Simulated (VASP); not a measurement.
Level of theory: PBEsol GGA, VASP's PBE PAW potentials (set 64) (plane waves; VASP).

Input for VASP

### KPOINTS
```
Automatic mesh
0
Gamma
7 7 10
0 0 0
```

POSCAR:
```
IrO2
1
    4.4547213796     0.0000000000     0.0000000000
    0.0000000000     4.4547213796     0.0000000000
    0.0000000000     0.0000000000     3.1540864309
Ir O
2 4
Direct
  0.0000000000   0.0000000000   0.0000000000
  0.5000000000   0.5000000000   0.5000000000
  0.3089925802   0.3089925802   0.0000000000
  0.8089925802   0.1910074198   0.5000000000
  0.1910074198   0.8089925802   0.5000000000
  0.6910074198   0.6910074198   0.0000000000
```

INCAR:
```
LREAL  =  .FALSE.   # projection in real space or not
SIGMA  =  0.1   # width (eV)
LCHARG  =  .FALSE.
GGA  =  PS   # PBEsol
SYSTEM  =  IrO2
NSW  =  40
LWAVE  =  .FALSE.
LMAXMIX  =  6   # l cut-off of mixed one-centre charges
EDIFFG  =  -0.02
ENCUT  =  620   # plane-wave cut-off (eV)
ALGO  =  Normal   # blocked Davidson
PSTRESS  =  100   # kbar
NELM  =  100   # most electronic steps
EDIFF  =  1E-6   # SCF stop (eV)
LASPH  =  .TRUE.   # aspherical one-centre terms
ISMEAR  =  1
IBRION  =  2
PREC  =  Accurate
ISIF  =  3
```

POTCAR, in this order: Ir O (PBE.64 set). Program: vasp_std.

Output

### OSZICAR
```
       N       E                     dE             d eps       ncg     rms          rms(c)
DAV:   1     0.531980191360E+03    0.53198E+03   -0.23914E+04  3000   0.193E+03
DAV:   2     0.170244287410E+02   -0.51496E+03   -0.50478E+03  3038   0.511E+02
DAV:   3    -0.498656570599E+02   -0.66890E+02   -0.65338E+02  4519   0.178E+02
DAV:   4    -0.527449311860E+02   -0.28793E+01   -0.28005E+01  3699   0.348E+01
DAV:   5    -0.528226993915E+02   -0.77768E-01   -0.77668E-01  3922   0.611E+00    0.533E+01
DAV:   6    -0.462633633112E+02    0.65593E+01   -0.44817E+01  4528   0.607E+01    0.233E+01
DAV:   7    -0.456931380808E+02    0.57023E+00   -0.54826E+00  4596   0.278E+01    0.156E+01
DAV:   8    -0.455508043069E+02    0.14233E+00   -0.54320E-01  4706   0.839E+00    0.785E-01
DAV:   9    -0.455477558780E+02    0.30484E-02   -0.30220E-02  3676   0.129E+00    0.398E-01
DAV:  10    -0.455462311470E+02    0.15247E-02   -0.58404E-03  4054   0.910E-01    0.141E-01
DAV:  11    -0.455461276561E+02    0.10349E-03   -0.12212E-03  3754   0.266E-01    0.535E-02
DAV:  12    -0.455461167423E+02    0.10914E-04   -0.84717E-05  4261   0.109E-01    0.171E-02
DAV:  13    -0.455461176718E+02   -0.92955E-06   -0.88008E-06  3597   0.224E-02
   1 F= -.41639471E+02 E0= -.41639582E+02  d E =-.416395E+02
       N       E                     dE             d eps       ncg     rms          rms(c)
DAV:   1    -0.457501204001E+02   -0.20400E+00   -0.15912E+01  3009   0.402E+01    0.869E+00
DAV:   2    -0.453635512941E+02    0.38657E+00   -0.92258E-01  3012   0.718E+00    0.460E+00
DAV:   3    -0.452981661349E+02    0.65385E-01   -0.32804E-01  3901   0.549E+00    0.125E+00
DAV:   4    -0.452969974926E+02    0.11686E-02   -0.91474E-03  3571   0.805E-01    0.561E-01
DAV:   5    -0.452967891982E+02    0.20829E-03   -0.78560E-04  3573   0.171E-01    0.342E-02
DAV:   6    -0.452968113402E+02   -0.22142E-04   -0.46594E-05  3904   0.557E-02    0.179E-02
DAV:   7    -0.452968149789E+02   -0.36387E-05   -0.70811E-06  3479   0.181E-02    0.734E-03
DAV:   8    -0.452968153213E+02   -0.34243E-06   -0.11574E-06  1894   0.128E-02
   2 F= -.41574716E+02 E0= -.41574845E+02  d E =0.647557E-01
       N       E                     dE             d eps       ncg     rms          rms(c)
DAV:   1    -0.457219949873E+02   -0.42518E+00   -0.76314E+00  3053   0.276E+01    0.564E+00
DAV:   2    -0.455361469575E+02    0.18585E+00   -0.43743E-01  3006   0.493E+00    0.328E+00
DAV:   3    -0.455048288853E+02    0.31318E-01   -0.15206E-01  3883   0.366E+00    0.106E+00
DAV:   4    -0.455043156452E+02    0.51324E-03   -0.47655E-03  3554   0.569E-01    0.444E-01
DAV:   5    -0.455041499386E+02    0.16571E-03   -0.69582E-04  3569   0.149E-01    0.186E-02
DAV:   6    -0.455041521548E+02   -0.22163E-05   -0.47328E-05  4324   0.608E-02    0.153E-02
DAV:   7    -0.455041516674E+02    0.48745E-06   -0.81074E-06  3362   0.224E-02
   3 F= -.41654354E+02 E0= -.41654470E+02  d E =-.148829E-01
       N       E                     dE             d eps       ncg     rms          rms(c)
DAV:   1    -0.455030380456E+02    0.11141E-02   -0.60052E-04  3053   0.245E-01    0.519E-02
DAV:   2    -0.455030227890E+02    0.15257E-04   -0.38426E-05  3073   0.451E-02    0.296E-02
DAV:   3    -0.455030206022E+02    0.21868E-05   -0.11834E-05  3556   0.353E-02    0.895E-03
DAV:   4    -0.455030207350E+02   -0.13283E-06   -0.26109E-07  1613   0.520E-03
   4 F= -.41654355E+02 E0= -.41654471E+02  d E =-.148833E-01
       N       E                     dE             d eps       ncg     rms          rms(c)
DAV:   1    -0.455019407290E+02    0.10799E-02   -0.23205E-01  3000   0.381E+00    0.425E-01
DAV:   2    -0.455002458014E+02    0.16949E-02   -0.74150E-03  4036   0.788E-01    0.262E-01
DAV:   3    -0.454994412690E+02    0.80453E-03   -0.15649E-03  3956   0.316E-01    0.888E-02
DAV:   4    -0.454994129166E+02    0.28352E-04   -0.20623E-04  3809   0.114E-01    0.324E-02
DAV:   5    -0.454994104358E+02    0.24808E-05   -0.13448E-05  4041   0.369E-02    0.558E-03
DAV:   6    -0.454994103807E+02    0.55130E-07   -0.88971E-07  1784   0.864E-03
   5 F= -.41654715E+02 E0= -.41654732E+02  d E =-.360809E-03
       N       E                     dE             d eps       ncg     rms          rms(c)
DAV:   1    -0.455015833701E+02   -0.21729E-02   -0.35293E-02  3001   0.149E+00    0.166E-01
DAV:   2    -0.455013250740E+02    0.25830E-03   -0.11231E-03  4026   0.308E-01    0.103E-01
DAV:   3    -0.455012023323E+02    0.12274E-03   -0.23966E-04  3969   0.123E-01    0.348E-02
DAV:   4    -0.455011976277E+02    0.47046E-05   -0.31082E-05  3873   0.445E-02    0.130E-02
DAV:   5    -0.455011969077E+02    0.72002E-06   -0.16507E-06  1895   0.149E-02
   6 F= -.41654948E+02 E0= -.41655004E+02  d E =-.593090E-03
       N       E                     dE             d eps       ncg     rms          rms(c)
DAV:   1    -0.455027144911E+02   -0.15169E-02   -0.76535E-02  3000   0.218E+00    0.119E-01
DAV:   2    -0.455027188722E+02   -0.43811E-05   -0.15778E-03  4052   0.357E-01    0.998E-02
DAV:   3    -0.455026840151E+02    0.34857E-04   -0.40714E-05  3933   0.539E-02    0.532E-02
DAV:   4    -0.455026720423E+02    0.11973E-04   -0.17611E-05  3782   0.327E-02    0.964E-03
DAV:   5    -0.455026719645E+02    0.77742E-07   -0.11108E-06  1574   0.109E-02
   7 F= -.41655185E+02 E0= -.41655248E+02  d E =-.236848E-03
```

File OUTCAR:
```
------------------------ aborting loop because EDIFF is reached ----------------------------------------
  FORCE on cell =-STRESS in cart. coord.  units (eV):
  Direction    XX          YY          ZZ          XY          YZ          ZX
  --------------------------------------------------------------------------------------
  Total        3.7967267      3.7967267      3.8041613      0.0000000      0.0000000      0.0000000
  in kB       98.6806788     98.6806788     98.8739127      0.0000000      0.0000000      0.0000000
  external PRESSURE =      -1.2549099 kB  Pullay stress =     100.0000000 kB
  volume of cell :       61.64
      direct lattice vectors                 reciprocal lattice vectors
     4.426238260  0.000000000  0.000000000     0.225925479 -0.000000000  0.000000000
     0.000000000  4.426238260  0.000000000    -0.000000000  0.225925479  0.000000000
     0.000000000  0.000000000  3.146430997     0.000000000  0.000000000  0.317820413
  FREE ENERGIE OF THE ION-ELECTRON SYSTEM (eV)
  ---------------------------------------------------
  free  energy   TOTEN  =       -45.5026719645 eV

  energy  without entropy=      -45.5028615777  energy(sigma->0) =      -45.50273517
  enthalpy is  TOTEN    =       -41.6551845737 eV   P V=        3.8474873909

 reached required accuracy - stopping structural energy minimisation
```
(Selected blocks of OUTCAR.)

CONTCAR:
```
IrO2
   1.00000000000000
     4.4262382600933359    0.0000000000000000    0.0000000000000000
     0.0000000000000000    4.4262382600933359    0.0000000000000000
     0.0000000000000000    0.0000000000000000    3.1464309970685842
  Ir              O
     2     4
Direct
     1.0000000000000000    1.0000000000000000    0.0000000000000000
     0.5000000000000000    0.5000000000000000    0.5000000000000000
     0.3092311543378129    0.3092311543378129    0.0000000000000000
     0.8092311543378130    0.1907688456621871    0.5000000000000000
     0.1907688456621871    0.8092311543378130    0.5000000000000000
     0.6907688456621870    0.6907688456621870    1.0000000000000000
```

The compound is IrO2 in the rutile structure. This run relaxes it under an external pressure of 10 GPa. Symmetry was kept, so distortions that lower it aren't found.
